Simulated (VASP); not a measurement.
**A slab model of TaC(111), strained**

Aim: model TaC(111), strained by a slab and find how far its highest filled level lies below the vacuum.

Calculated with VASP 6.6.1; PBE with D3(BJ); plane waves and PAW (Ta, C).

## 1. The starting structure

The cell holds 7 atoms: 4 Ta and 3 C. Its edges and angles: a = 3.130 Å, b = 3.130 Å, c = 25.772 Å, α = 90.0°, β = 90.0°, γ = 120.0°. Vacuum lies along c.

## 2. Surface relaxation

All atoms relax at the fixed cell.

The input, INCAR:

```
SYSTEM = Ta4C3
PREC = Normal
ENCUT = 400
EDIFF = 1E-05
NELM = 120
ISMEAR = -1
SIGMA = 0.1
LREAL = .FALSE.
ALGO = Fast
GGA = PE
IVDW = 12
NBANDS = 23
LASPH = .TRUE.
LORBIT = 11
LWAVE = .FALSE.
LCHARG = .FALSE.
KPAR = 2
IBRION = 2
NSW = 40
ISIF = 2
EDIFFG = -0.03
POTIM = 0.4
MAXMIX = 40
IDIPOL = 3
LDIPOL = .TRUE.
DIPOL = 0.5 0.5 0.5
```

The input, POSCAR:

```
Ta4C3
1.0
    3.1300000000      0.0000000000      0.0000000000
   -1.5650000000      2.7106595138      0.0000000000
    0.0000000000      0.0000000000     25.7716977899
Ta C
4 3
Direct
    0.6666666700      0.3333333300      0.3492202987
    0.3333333300      0.6666666700      0.4497400996
    0.0000000000      0.0000000000      0.5502599004
    0.6666666700      0.3333333300      0.6507797013
    0.0000000000      0.0000000000      0.3994801991
    0.6666666700      0.3333333300      0.5000000000
    0.3333333300      0.6666666700      0.6005198009
```

The input, KPOINTS:

```
Automatic mesh
0
Gamma
12 12 1
0 0 0
```

Potentials, in the order of the species: Ta and C (PBE family, release 64).

On the command line:

```bash
$ mpirun -np 2 vasp_std
```

Log:

```text
[banner, memory and clock lines left out]
running    2 mpi-ranks, on    1 nodes
 distrk:  each k-point on    1 cores,    2 groups
 distr:  one band on    1 cores,    1 groups

 POSCAR found type information on POSCAR TaC
 POSCAR found :  2 types and       7 ions
 LDA part: xc-table for (Slater+PW92), standard interpolation
 POSCAR, INCAR and KPOINTS ok, starting setup
 FFT: planning ... GRIDC
 FFT: planning ... GRID_SOFT
 FFT: planning ... GRID
 WAVECAR not read
 entering main loop
       N       E                     dE             d eps       ncg     rms          rms(c)
DAV:   1     0.142665660854E+03    0.14267E+03   -0.10783E+04   874   0.896E+02
DAV:   2    -0.672650343076E+02   -0.20993E+03   -0.20171E+03  1357   0.207E+02
DAV:   3    -0.879379771965E+02   -0.20673E+02   -0.20048E+02  1112   0.711E+01
DAV:   4    -0.890208572888E+02   -0.10829E+01   -0.10728E+01  1373   0.167E+01
DAV:   5    -0.890482937922E+02   -0.27437E-01   -0.27217E-01  1270   0.236E+00    0.431E+01
RMM:   6    -0.790613808169E+02    0.99869E+01   -0.59304E+01   934   0.295E+01    0.178E+01
RMM:   7    -0.814365564899E+02   -0.23752E+01   -0.25770E+01   960   0.194E+01    0.103E+01
RMM:   8    -0.773653368674E+02    0.40712E+01   -0.11133E+01   945   0.122E+01    0.489E+00
RMM:   9    -0.764271231287E+02    0.93821E+00   -0.13277E+00   892   0.569E+00    0.586E-01
RMM:  10    -0.764698034291E+02   -0.42680E-01   -0.46964E-01  1068   0.253E+00    0.490E-01
RMM:  11    -0.764768827955E+02   -0.70794E-02   -0.88189E-02  1134   0.107E+00    0.297E-01
RMM:  12    -0.764784968187E+02   -0.16140E-02   -0.21364E-02   979   0.499E-01    0.153E-01
RMM:  13    -0.764780242935E+02    0.47253E-03   -0.65262E-03  1018   0.248E-01    0.506E-02
RMM:  14    -0.764781213885E+02   -0.97095E-04   -0.17428E-03  1122   0.135E-01    0.182E-02
RMM:  15    -0.764782159379E+02   -0.94549E-04   -0.34017E-04  1003   0.593E-02    0.130E-02
RMM:  16    -0.764783392430E+02   -0.12331E-03   -0.92405E-05   712   0.292E-02    0.798E-03
RMM:  17    -0.764784493401E+02   -0.11010E-03   -0.53578E-05   703   0.226E-02    0.890E-03
RMM:  18    -0.764785014335E+02   -0.52093E-04   -0.27125E-05   622   0.196E-02    0.362E-03
RMM:  19    -0.764785188197E+02   -0.17386E-04   -0.85359E-06   576   0.102E-02    0.163E-03
RMM:  20    -0.764785252994E+02   -0.64797E-05   -0.40765E-06   434   0.621E-03
   1 F= -.79076474E+02 E0= -.79029282E+02  d E =-.790765E+02
 curvature:   0.00 expect dE= 0.000E+00 dE for cont linesearch  0.000E+00
 trial: gam= 0.00000 g(F)=  0.557E+00 g(S)=  0.000E+00 ort = 0.000E+00 (trialstep = 0.100E+01)
 search vector abs. value=  0.557E+00
 bond charge predicted
       N       E                     dE             d eps       ncg     rms          rms(c)
DAV:   1    -0.767158554267E+02   -0.23734E+00   -0.40591E+01   874   0.349E+01    0.370E+00
RMM:   2    -0.771974278218E+02   -0.48157E+00   -0.26602E+00   931   0.707E+00    0.333E+00
RMM:   3    -0.767456310876E+02    0.45180E+00   -0.89204E-01   882   0.444E+00    0.153E+00
RMM:   4    -0.767675945438E+02   -0.21963E-01   -0.79449E-01   932   0.360E+00    0.979E-01
RMM:   5    -0.767475556703E+02    0.20039E-01   -0.13370E-01   888   0.181E+00    0.356E-01
RMM:   6    -0.767473146437E+02    0.24103E-03   -0.35519E-02  1019   0.729E-01    0.156E-01
RMM:   7    -0.767479468463E+02   -0.63220E-03   -0.51966E-03  1037   0.290E-01    0.104E-01
RMM:   8    -0.767487506965E+02   -0.80385E-03   -0.24066E-03   958   0.190E-01    0.821E-02
RMM:   9    -0.767487662830E+02   -0.15586E-04   -0.79637E-04   987   0.119E-01    0.318E-02
RMM:  10    -0.767495126247E+02   -0.74634E-03   -0.12685E-03   949   0.138E-01    0.563E-02
RMM:  11    -0.767495531372E+02   -0.40512E-04   -0.20637E-04   937   0.685E-02    0.370E-02
RMM:  12    -0.767495991333E+02   -0.45996E-04   -0.20038E-04   923   0.588E-02    0.130E-02
RMM:  13    -0.767496271935E+02   -0.28060E-04   -0.37003E-05   685   0.305E-02    0.497E-03
RMM:  14    -0.767496291652E+02   -0.19717E-05   -0.92993E-06   560   0.154E-02
   2 F= -.79360787E+02 E0= -.79316105E+02  d E =-.284313E+00
[... from here on, the cycles between the ionic steps are left out ...]
   3 F= -.79361135E+02 E0= -.79316468E+02  d E =-.284661E+00
   4 F= -.79366388E+02 E0= -.79321697E+02  d E =-.525287E-02
   5 F= -.79366528E+02 E0= -.79321821E+02  d E =-.539254E-02
   6 F= -.79368163E+02 E0= -.79323420E+02  d E =-.163480E-02
   7 F= -.79370446E+02 E0= -.79325524E+02  d E =-.391838E-02
   8 F= -.79370462E+02 E0= -.79325524E+02  d E =-.393397E-02
   9 F= -.79370468E+02 E0= -.79325451E+02  d E =-.640025E-05
 trial-energy change:   -0.000006  1 .order    0.000013   -0.000229    0.000255
 step:   0.7943(harm=  0.7943)  dis= 0.00117  next Energy=   -79.370516 (dE=-0.544E-04)
 bond charge predicted
       N       E                     dE             d eps       ncg     rms          rms(c)
DAV:   1    -0.767454758079E+02   -0.35771E-03   -0.81068E-03   874   0.446E-01    0.458E-02
RMM:   2    -0.767454708655E+02    0.49424E-05   -0.68166E-05   844   0.508E-02
  10 F= -.79370521E+02 E0= -.79325540E+02  d E =-.589541E-04
 curvature:  -0.43 expect dE=-0.125E-05 dE for cont linesearch -0.113E-05
 trial: gam=-0.11027 g(F)=  0.290E-05 g(S)=  0.000E+00 ort = 0.198E-04 (trialstep = 0.150E+01)
 search vector abs. value=  0.349E-06
 reached required accuracy - stopping structural energy minimisation
```

Elapsed: 75 s, on 2 MPI ranks of AMD EPYC 9R14 (Zen 4), shared host; peak memory 0.41 GiB.

The logs omit lines about the potential files and the build; timing stands in the text.

From OUTCAR (step 2):

```text
ion  position               nearest neighbor table
   1  0.667  0.333  0.349-   5 2.22   5 2.22   5 2.22   2 3.16   2 3.16   2 3.16
   2  0.333  0.667  0.450-   6 2.22   6 2.22   5 2.22   5 2.22   5 2.22   6 2.22   3 3.16   1 3.16
                             1 3.16   3 3.16   3 3.16   1 3.16
   3  0.000  0.000  0.550-   6 2.22   7 2.22   6 2.22   6 2.22   7 2.22   7 2.22   2 3.16   4 3.16
                             2 3.16   2 3.16   4 3.16   4 3.16
   4  0.667  0.333  0.651-   7 2.22   7 2.22   7 2.22   3 3.16   3 3.16   3 3.16
   5  0.000  0.000  0.399-   1 2.22   2 2.22   1 2.22   1 2.22   2 2.22   2 2.22
   6  0.667  0.333  0.500-   2 2.22   3 2.22   2 2.22   3 2.22   3 2.22   2 2.22
   7  0.333  0.667  0.601-   4 2.22   4 2.22   3 2.22   3 2.22   3 2.22   4 2.22

  LATTYP: Found a hexagonal cell.
 ALAT       =     3.1300000000
 C/A-ratio  =     8.2337692619

 Subroutine GETGRP returns: Found 12 space group operations
 (whereof  6 operations were pure point group operations)

The static configuration has the point symmetry C_3v.
 The point group associated with its full space group is D_3d.

 Found     19 irreducible k-points:

   k-points           NKPTS =     19   k-points in BZ     NKDIM =     19   number of bands    NBANDS=     23

   dimension x,y,z NGX =    16 NGY =   16 NGZ =  126
   dimension x,y,z NGXF=    32 NGYF=   32 NGZF=  252

   ENCUT  =  400.0 eV  29.40 Ry    5.42 a.u.   5.10  5.10 42.03*2*pi/ulx,y,z

   NELECT =      32.0000    total number of electrons

 k-points in reciprocal lattice and weights: Automatic mesh
   0.00000000  0.00000000  0.00000000       0.007
   0.08333333  0.00000000  0.00000000       0.042
   0.16666667  0.00000000  0.00000000       0.042
   0.25000000  0.00000000  0.00000000       0.042
   0.33333333  0.00000000  0.00000000       0.042
   0.41666667  0.00000000  0.00000000       0.042
   0.50000000  0.00000000  0.00000000       0.021
   0.08333333  0.08333333  0.00000000       0.042
   0.16666667  0.08333333  0.00000000       0.083
[...]
0.33333333  0.25000000  0.00000000       0.083
   0.33333333  0.33333333  0.00000000       0.014

 Edisp (eV)   -2.62534

 dipolmoment           0.000000      0.000000     -0.000003 electrons x Angstroem

 average (electrostatic) potential at core
       1 -41.6011       2 -42.0264       3 -42.0264       4 -41.6011       5 -54.9272
       6 -54.5824       7 -54.9270

 E-fermi :   0.2432

 k-point     1 :       0.0000    0.0000    0.0000
  band No.  band energies     occupation
    ...
     13      -1.1326      2.00000
     14      -0.5258      1.99909
     15      -0.5258      1.99909
     16      -0.4856      1.99863
     17      -0.3753      1.99589
     18       0.6097      0.04994
     19       0.6097      0.04994
     20       1.3693      0.00003
     21       1.4054      0.00002
     22       1.4054      0.00002
    ...

 k-point     2 :       0.0833    0.0000    0.0000
  band No.  band energies     occupation
    ...
     13      -1.1648      2.00000
     14      -0.7849      1.99993
     15      -0.5091      1.99892
     16      -0.3144      1.99245
     17      -0.2362      1.98358
     18       0.4630      0.19988
     19       0.6394      0.03733
     20       0.9362      0.00195
     21       1.5510      0.00000
     22       2.0440      0.00000
    ...

 k-point     3 :       0.1667    0.0000    0.0000
  band No.  band energies     occupation
    ...
     13      -1.7141      2.00000
     14      -0.9205      1.99998
     15      -0.7350      1.99989
     16      -0.2250      1.98165
     17       0.2582      0.92512
     18       0.4561      0.21251
     19       0.9609      0.00153
     20       1.0252      0.00080
     21       1.6963      0.00000
     22       2.3512      0.00000
    ...

 Edisp (eV)   -2.62505

  Total      -4.12408    -4.12408    -0.52653     0.00000     0.00000    -0.00000
  in kB     -30.21869   -30.21869    -3.85806     0.00000     0.00000    -0.00000
  external pressure =      -21.43 kB  Pullay stress =        0.00 kB

  energy-cutoff  :      400.00
  volume of cell :      218.66
      direct lattice vectors                 reciprocal lattice vectors
     3.130000000  0.000000000  0.000000000     0.319488818  0.184456955  0.000000000
    -1.565000000  2.710659514  0.000000000     0.000000000  0.368913910  0.000000000
     0.000000000  0.000000000 25.771697790     0.000000000  0.000000000  0.038802255

 POSITION                                       TOTAL-FORCE (eV/Angst)
 -----------------------------------------------------------------------------------
      1.56500      0.90355      9.10194        -0.000000     -0.000000      0.005813
     -0.00000      1.80711     11.56338         0.000000      0.000000     -0.001334
      0.00000      0.00000     14.20832         0.000000      0.000000      0.001334
      1.56500      0.90355     16.66975         0.000000      0.000000     -0.005813
      0.00000      0.00000     10.26736        -0.000000      0.000000     -0.001433
      1.56500      0.90355     12.88585        -0.000000      0.000000      0.000000
     -0.00000      1.80711     15.50434         0.000000     -0.000000      0.001433
 -----------------------------------------------------------------------------------
    total drift:                                0.000000      0.000000     -0.000251

  FREE ENERGIE OF THE ION-ELECTRON SYSTEM (eV)
  ---------------------------------------------------
  free  energy   TOTEN  =       -79.3705209011 eV

  energy  without entropy=      -79.2805582403  energy(sigma->0) =      -79.32553957

 reached required accuracy - stopping structural energy minimisation

 vacuum level on the upper side and lower side of the slab         4.675         4.676

 total charge
# of ion       s       p       d       tot
------------------------------------------
    1        0.626   0.780   3.379   4.785
    2        0.592   0.996   3.592   5.179
    3        0.592   0.996   3.592   5.179
    4        0.626   0.780   3.379   4.785
    5        0.880   1.583   0.000   2.463
    6        0.863   1.586   0.000   2.449
    7        0.880   1.583   0.000   2.463
--------------------------------------------------
tot          5.058   8.304  13.941  27.302

[... 3 further parts left out ...]
```

Dispersion corrections of this kind ignore metallic screening and tend to overbind metals. The data set Ta keeps the semicore shell frozen, which is cheaper and a little less accurate. The run keeps the 12 symmetry operations of its start, so it cannot find a distortion of lower symmetry.

Relaxation path:

| step | energy less that of the first step (eV) | largest force (eV/Å) |
| --- | --- | --- |
| 1 | 0.0000 | 2.0395 |
| 2 | -0.2843 | 0.3615 |
| 3 | -0.2847 | 0.2991 |
| 4 | -0.2899 | 0.1082 |
| 5 | -0.2901 | 0.1400 |
| 6 | -0.2917 | 0.1012 |
| 7 | -0.2940 | 0.0330 |
| 8 | -0.2940 | 0.0309 |
| 9 | -0.2940 | 0.0341 |
| 10 | -0.2940 | 0.0058 |

The atoms that moved most (Å):

| atom | dx | dy | dz | length |
| --- | --- | --- | --- | --- |
| Ta4 | 0.000 | 0.000 | -0.102 | 0.102 |
| Ta1 | 0.000 | 0.000 | 0.102 | 0.102 |
| C5 | 0.000 | 0.000 | -0.028 | 0.028 |
| C7 | 0.000 | 0.000 | 0.028 | 0.028 |
| Ta2 | 0.000 | 0.000 | -0.027 | 0.027 |
| Ta3 | 0.000 | 0.000 | 0.027 | 0.027 |

The relaxed structure:

```cif
data_structure
_symmetry_space_group_name_H-M 'P 1'
_symmetry_Int_Tables_number 1
_cell_length_a 3.1300
_cell_length_b 3.1300
_cell_length_c 25.7717
_cell_angle_alpha 90.000
_cell_angle_beta 90.000
_cell_angle_gamma 120.000
_cell_volume 218.66
loop_
_atom_site_label
_atom_site_type_symbol
_atom_site_fract_x
_atom_site_fract_y
_atom_site_fract_z
_atom_site_occupancy
Ta1 Ta 0.66667 0.33333 0.35318 1
Ta2 Ta 0.33333 0.66667 0.44869 1
Ta3 Ta 0.00000 0.00000 0.55131 1
Ta4 Ta 0.66667 0.33333 0.64682 1
C5 C 0.00000 0.00000 0.39840 1
C6 C 0.66667 0.33333 0.50000 1
C7 C 0.33333 0.66667 0.60160 1
```

This step gave:

- electronic cycles: 70
- electrons: 32
- free energy (TOTEN): -79.3705 eV
- energy at zero smearing: -79.3255 eV
- Fermi energy: 0.2432 eV
- labelled metallic, from the levels on this mesh: yes
- dipole moment: 0, 0, -3.00e-6 e·Å

The run ended after 10 ionic steps, 0.294 eV below its first step, once the forces on the free atoms met EDIFFG = -0.03.

Only the dipole across the slab is computed (IDIPOL = 3); zeros along the plane are no results.

(Part 1 of 3 ends here.)

[Lines on the potential files, build, host, timing and source positions are cut from VASP's logs without a mark.]

[Logs are printed without paths, hosts, clocks, repeated set-up lines and the standing remarks that a program may print on its own settings, such as how far it seeks lower states.]

[Hosts, paths, dates, database ids (printed as entryN), source tags and the programs' standing remarks are cut or masked in the printed files.]

[In band tables of VASP the shares of atoms and orbitals are scaled to a sum of 1 inside the atoms' spheres.]

[Runs that stopped without an error message from VASP are left out.]
